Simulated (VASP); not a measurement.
Level of theory: r2SCAN meta-GGA, VASP's PBE PAW potentials (set 64) (plane waves; VASP 6.6.1).

VASP input:

**POSCAR**
```
Se
1
    4.4576674412     0.0000000000     0.0000000000
   -2.2288337206     3.8604531666    -0.0000000000
   -0.0000000000     0.0000000000    13.9138848694
Se
2
Direct
  0.0000000000   0.0000000000   0.5000000000
  0.6666670000   0.3333330000   0.5000000000
```

### INCAR
```
ALGO = Normal
EDIFF = 1E-6
EDIFFG = -0.01
ENCUT = 400
IBRION = 2
ISIF = 4
ISMEAR = 1
LASPH = .TRUE.
LCHARG = .FALSE.
LMAXMIX = 4
LMIXTAU = .TRUE.
LREAL = .FALSE.
LWAVE = .FALSE.
METAGGA = R2SCAN
NELM = 100
NSW = 60
PREC = Accurate
SIGMA = 0.1
SYSTEM = Se
```

KPOINTS:
```
Automatic
0
gamma
  9 9 1
0 0 0
```

POTCAR, in this order: Se (PBE.64 set). Program: vasp_std.

The run wrote:

### OSZICAR
```
       N       E                     dE             d eps       ncg     rms          rms(c)
DAV:   1     0.561063893658E+02    0.56106E+02   -0.31613E+03   240   0.649E+02
DAV:   2    -0.218283940436E+02   -0.77935E+02   -0.74219E+02   406   0.125E+02
DAV:   3    -0.298042155741E+02   -0.79758E+01   -0.79384E+01   306   0.558E+01
DAV:   4    -0.299766778302E+02   -0.17246E+00   -0.16742E+00   326   0.809E+00
DAV:   5    -0.299797028143E+02   -0.30250E-02   -0.30037E-02   346   0.733E-01    0.508E+00
DAV:   6    -0.293178893207E+02    0.66181E+00   -0.17237E-01   282   0.366E+00    0.330E+00
DAV:   7    -0.263079147948E+02    0.30100E+01   -0.12211E+00   252   0.703E+00    0.100E+00
DAV:   8    -0.274617764773E+02   -0.11539E+01   -0.62277E-01   240   0.608E+00    0.502E-01
DAV:   9    -0.276368478582E+02   -0.17507E+00   -0.10344E-01   248   0.290E+00    0.290E-01
DAV:  10    -0.279704436941E+02   -0.33360E+00   -0.34055E-02   240   0.190E+00    0.252E-01
DAV:  11    -0.274491143840E+02    0.52133E+00   -0.58896E-02   240   0.234E+00    0.954E-02
DAV:  12    -0.273428312230E+02    0.10628E+00   -0.13901E-02   244   0.134E+00    0.785E-02
DAV:  13    -0.273470606144E+02   -0.42294E-02   -0.19009E-04   302   0.139E-01    0.761E-02
DAV:  14    -0.273435396635E+02    0.35210E-02   -0.48465E-02   240   0.223E+00    0.101E-01
DAV:  15    -0.273394889201E+02    0.40507E-02   -0.24940E-03   240   0.478E-01    0.856E-02
DAV:  16    -0.273394454211E+02    0.43499E-04   -0.21696E-02   240   0.167E+00    0.111E-01
DAV:  17    -0.273210557630E+02    0.18390E-01   -0.27171E-02   240   0.190E+00    0.118E-01
DAV:  18    -0.272956216476E+02    0.25434E-01   -0.12864E-02   242   0.116E+00    0.114E-01
DAV:  19    -0.273030279223E+02   -0.74063E-02   -0.47906E-03   240   0.772E-01    0.123E-01
DAV:  20    -0.273030634654E+02   -0.35543E-04   -0.23080E-05   344   0.374E-02    0.123E-01
DAV:  21    -0.273050867611E+02   -0.20233E-02   -0.18935E-03   240   0.465E-01    0.123E-01
DAV:  22    -0.273082959175E+02   -0.32092E-02   -0.21777E-03   240   0.539E-01    0.797E-02
DAV:  23    -0.273078435143E+02    0.45240E-03   -0.14753E-03   240   0.507E-01    0.689E-02
DAV:  24    -0.273079301948E+02   -0.86681E-04   -0.52658E-04   240   0.320E-01    0.579E-02
DAV:  25    -0.273085554136E+02   -0.62522E-03   -0.13155E-03   240   0.427E-01    0.380E-02
DAV:  26    -0.273089192624E+02   -0.36385E-03   -0.34090E-04   240   0.203E-01    0.397E-02
DAV:  27    -0.273089652880E+02   -0.46026E-04   -0.45171E-05   240   0.683E-02    0.388E-02
DAV:  28    -0.273088721354E+02    0.93153E-04   -0.63615E-05   240   0.952E-02    0.367E-02
DAV:  29    -0.273089128954E+02   -0.40760E-04   -0.71352E-06   240   0.382E-02    0.377E-02
DAV:  30    -0.273088971095E+02    0.15786E-04   -0.29756E-07   144   0.642E-03    0.386E-02
DAV:  31    -0.273089086386E+02   -0.11529E-04   -0.27328E-07   156   0.588E-03    0.384E-02
DAV:  32    -0.273089329377E+02   -0.24299E-04   -0.13057E-06   192   0.119E-02    0.369E-02
DAV:  33    -0.273089317334E+02    0.12043E-05   -0.44613E-08   138   0.198E-03    0.371E-02
DAV:  34    -0.273089450568E+02   -0.13323E-04   -0.11792E-06   144   0.131E-02    0.389E-02
DAV:  35    -0.273089662642E+02   -0.21207E-04   -0.45086E-07   144   0.753E-03    0.396E-02
DAV:  36    -0.273089287808E+02    0.37483E-04   -0.15261E-06   232   0.115E-02    0.388E-02
DAV:  37    -0.273088823315E+02    0.46449E-04   -0.24409E-06   240   0.158E-02    0.355E-02
DAV:  38    -0.273087825083E+02    0.99823E-04   -0.68574E-06   240   0.292E-02    0.259E-02
DAV:  39    -0.273088222753E+02   -0.39767E-04   -0.21631E-06   240   0.160E-02    0.184E-02
DAV:  40    -0.273089381114E+02   -0.11584E-03   -0.11111E-05   240   0.316E-02    0.700E-03
DAV:  41    -0.273090115534E+02   -0.73442E-04   -0.92858E-06   242   0.291E-02    0.221E-03
DAV:  42    -0.273090459242E+02   -0.34371E-04   -0.25892E-06   250   0.165E-02    0.213E-03
DAV:  43    -0.273090808079E+02   -0.34884E-04   -0.48121E-06   240   0.211E-02    0.248E-03
DAV:  44    -0.273090899230E+02   -0.91151E-05   -0.74246E-07   158   0.895E-03    0.238E-03
DAV:  45    -0.273090989454E+02   -0.90224E-05   -0.30399E-06   240   0.195E-02    0.186E-03
DAV:  46    -0.273090969810E+02    0.19644E-05   -0.25300E-06   246   0.161E-02    0.118E-03
DAV:  47    -0.273090956115E+02    0.13695E-05   -0.26656E-07   144   0.700E-03    0.861E-04
DAV:  48    -0.273090983469E+02   -0.27354E-05   -0.42517E-07   144   0.797E-03    0.607E-04
DAV:  49    -0.273091000868E+02   -0.17399E-05   -0.19819E-07   144   0.583E-03    0.460E-04
DAV:  50    -0.273091001875E+02   -0.10068E-06   -0.33012E-08   144   0.234E-03
   1 F= -.27309100E+02 E0= -.27308239E+02  d E =-.273091E+02
       N       E                     dE             d eps       ncg     rms          rms(c)
DAV:   1    -0.273289374055E+02   -0.19837E-01   -0.57942E-01   264   0.474E+00    0.622E-01
DAV:   2    -0.273180251550E+02    0.10912E-01   -0.11989E-02   254   0.943E-01    0.223E-01
DAV:   3    -0.273154594842E+02    0.25657E-02   -0.86614E-03   254   0.841E-01    0.748E-02
DAV:   4    -0.273131691220E+02    0.22904E-02   -0.54361E-03   240   0.751E-01    0.444E-02
DAV:   5    -0.273159776825E+02   -0.28086E-02   -0.63633E-03   240   0.856E-01    0.453E-02
DAV:   6    -0.273109236641E+02    0.50540E-02   -0.71275E-03   240   0.857E-01    0.340E-02
DAV:   7    -0.273144636014E+02   -0.35399E-02   -0.26914E-03   240   0.589E-01    0.106E-02
DAV:   8    -0.273139323625E+02    0.53124E-03   -0.15926E-03   240   0.392E-01    0.117E-02
DAV:   9    -0.273152193601E+02   -0.12870E-02   -0.48230E-04   240   0.234E-01    0.122E-02
DAV:  10    -0.273150004468E+02    0.21891E-03   -0.58867E-04   246   0.355E-01    0.436E-03
DAV:  11    -0.273148217599E+02    0.17869E-03   -0.87141E-05   256   0.114E-01    0.325E-03
DAV:  12    -0.273151553944E+02   -0.33363E-03   -0.11753E-04   240   0.132E-01    0.341E-03
DAV:  13    -0.273151448131E+02    0.10581E-04   -0.27516E-05   244   0.783E-02    0.188E-03
DAV:  14    -0.273151261140E+02    0.18699E-04   -0.50137E-05   240   0.100E-01    0.416E-04
DAV:  15    -0.273151816664E+02   -0.55552E-04   -0.25865E-05   240   0.704E-02    0.646E-04
DAV:  16    -0.273151881203E+02   -0.64539E-05   -0.16736E-06   224   0.200E-02    0.330E-04
DAV:  17    -0.273151880926E+02    0.27721E-07   -0.19142E-07   148   0.667E-03
   2 F= -.27315188E+02 E0= -.27315557E+02  d E =-.608791E-02
       N       E                     dE             d eps       ncg     rms          rms(c)
DAV:   1    -0.273381338052E+02   -0.22946E-01   -0.82892E-01   264   0.567E+00    0.751E-01
DAV:   2    -0.273228785593E+02    0.15255E-01   -0.17368E-02   252   0.114E+00    0.278E-01
DAV:   3    -0.273199676796E+02    0.29109E-02   -0.12714E-02   256   0.970E-01    0.801E-02
DAV:   4    -0.273160744025E+02    0.38933E-02   -0.59310E-03   240   0.796E-01    0.551E-02
DAV:   5    -0.273203650409E+02   -0.42906E-02   -0.76103E-03   240   0.934E-01    0.510E-02
DAV:   6    -0.273129242199E+02    0.74408E-02   -0.89795E-03   240   0.965E-01    0.363E-02
DAV:   7    -0.273175606857E+02   -0.46365E-02   -0.39719E-03   240   0.713E-01    0.140E-02
DAV:   8    -0.273161533694E+02    0.14073E-02   -0.20979E-03   240   0.448E-01    0.132E-02
DAV:   9    -0.273183457363E+02   -0.21924E-02   -0.82410E-04   240   0.304E-01    0.134E-02
DAV:  10    -0.273177627778E+02    0.58296E-03   -0.86551E-04   246   0.425E-01    0.401E-03
DAV:  11    -0.273174032230E+02    0.35955E-03   -0.16118E-04   252   0.184E-01    0.241E-03
DAV:  12    -0.273179954788E+02   -0.59226E-03   -0.15351E-04   240   0.159E-01    0.427E-03
DAV:  13    -0.273179899912E+02    0.54875E-05   -0.43254E-05   246   0.104E-01    0.219E-03
DAV:  14    -0.273180316985E+02   -0.41707E-04   -0.73574E-05   240   0.116E-01    0.408E-04
DAV:  15    -0.273180772980E+02   -0.45600E-04   -0.29672E-05   240   0.722E-02    0.339E-04
DAV:  16    -0.273180773070E+02   -0.89778E-08   -0.16810E-06   244   0.188E-02
   3 F= -.27318077E+02 E0= -.27319015E+02  d E =-.897712E-02
```

OUTCAR:
```
------------------------ aborting loop because EDIFF is reached ----------------------------------------
  FORCE on cell =-STRESS in cart. coord.  units (eV):
  Direction    XX          YY          ZZ          XY          YZ          ZX
  --------------------------------------------------------------------------------------
  Total       -0.0190855     -0.0190855     -0.0245490      0.0000000      0.0000000     -0.0000000
  in kB       -0.1277086     -0.1277086     -0.1642667      0.0000000      0.0000000     -0.0000000
  external PRESSURE =      -0.1398946 kB  Pullay stress =       0.0000000 kB
  volume of cell :      239.44
      direct lattice vectors                 reciprocal lattice vectors
     4.404919663  0.000000000 -0.000000000     0.227018896  0.131069423  0.000000000
    -2.202459831  3.814772257  0.000000000     0.000000000  0.262138847  0.000000000
    -0.000000000  0.000000000 14.249110396     0.000000000  0.000000000  0.070179820
 POSITION                                       TOTAL-FORCE (eV/Angst)
 -----------------------------------------------------------------------------------
     -0.00000      0.00000      7.12456        -0.000000      0.000000      0.000000
      2.20246      1.27159      7.12456         0.000000     -0.000000      0.000000
 -----------------------------------------------------------------------------------
    total drift:                               -0.000784      0.000452      0.000000
  FREE ENERGIE OF THE ION-ELECTRON SYSTEM (eV)
  ---------------------------------------------------
  free  energy   TOTEN  =       -27.3180773070 eV

  energy  without entropy=      -27.3208912428  energy(sigma->0) =      -27.31901529

 reached required accuracy - stopping structural energy minimisation
```
(Selected blocks of OUTCAR.)

File CONTCAR:
```
Se
   1.00000000000000
     4.4049196628482905    0.0000000000000000   -0.0000000000000000
    -2.2024598314241453    3.8147722573602301    0.0000000000000000
    -0.0000000000000000    0.0000000000000000   14.2491103962245305
  Se
     2
Direct
     0.0000000000000000    0.0000000000000000    0.5000000000000000
     0.6666669999999968    0.3333330000000032    0.5000000000000000
```

### OUTCAR
```
 val. band max:       -3.3938769265   @ k =   0.0000   0.0000   0.0000

 cond. band min:      -3.2791048914   @ k =   0.2222   0.2222   0.0000


 Fermi energy:        -3.3517843576

 k-point     1 :       0.0000    0.0000    0.0000
  band No.  band energies     occupation
      1     -19.7429      2.00000
      2     -13.6997      2.00000
      3      -8.6036      2.00000
      4      -8.6035      2.00000
      5      -7.5272      2.00000
      6      -3.3939      1.64789
      7      -3.3939      1.64726
      8      -2.6514     -0.00000
      9       0.9517      0.00000
     10       2.2095      0.00000

 k-point     2 :       0.1111    0.0000    0.0000
  band No.  band energies     occupation
      1     -19.6468      2.00000
      2     -14.0838      2.00000
      3      -8.7277      2.00000
      4      -8.2498      2.00000
      5      -7.4338      2.00000
      6      -3.3993      1.71173
      7      -3.0742     -0.00062
      8      -2.8652     -0.00000
      9       1.1027      0.00000
     10       2.3222      0.00000

 k-point     3 :       0.2222    0.0000    0.0000
  band No.  band energies     occupation
      1     -19.3660      2.00000
      2     -14.9480      2.00000
      3      -9.0028      2.00000
      4      -7.5730      2.00000
      5      -7.1620      2.00000
      6      -3.4187      1.89757
      7      -3.2106     -0.06270
      8      -2.2414     -0.00000
      9       1.5161      0.00000
     10       2.6421      0.00000

 k-point     4 :       0.3333    0.0000    0.0000
  band No.  band energies     occupation
      1     -18.9337      2.00000
      2     -15.8988      2.00000
      3      -9.2672      2.00000
      4      -7.1133      2.00000
      5      -6.7472      2.00000
      6      -4.1221      2.00000
      7      -2.5456     -0.00000
      8      -1.1764      0.00000
      9       2.1374      0.00000
     10       3.0776      0.00000

 k-point     5 :       0.4444    0.0000    0.0000
...
```

The cell holds a wide vacuum, so values per volume refer to the whole cell.

The cell is a hypothetical flat honeycomb sheet of selenium, run without spin polarisation. Symmetry keeps it flat and makes the forces on the atoms vanish, so the converged relaxation doesn't show that the sheet is stable. ISIF = 4 holds the cell's volume, so the vacuum grows as the sheet shrinks in its plane.

The sheet is a metal: band 7 is filled at K (1/3, 1/3, 0), partly filled at Γ and empty at (1/3, 0, 0). The printed band edges are only the levels nearest to the Fermi energy on this mesh, and their difference is no band gap.
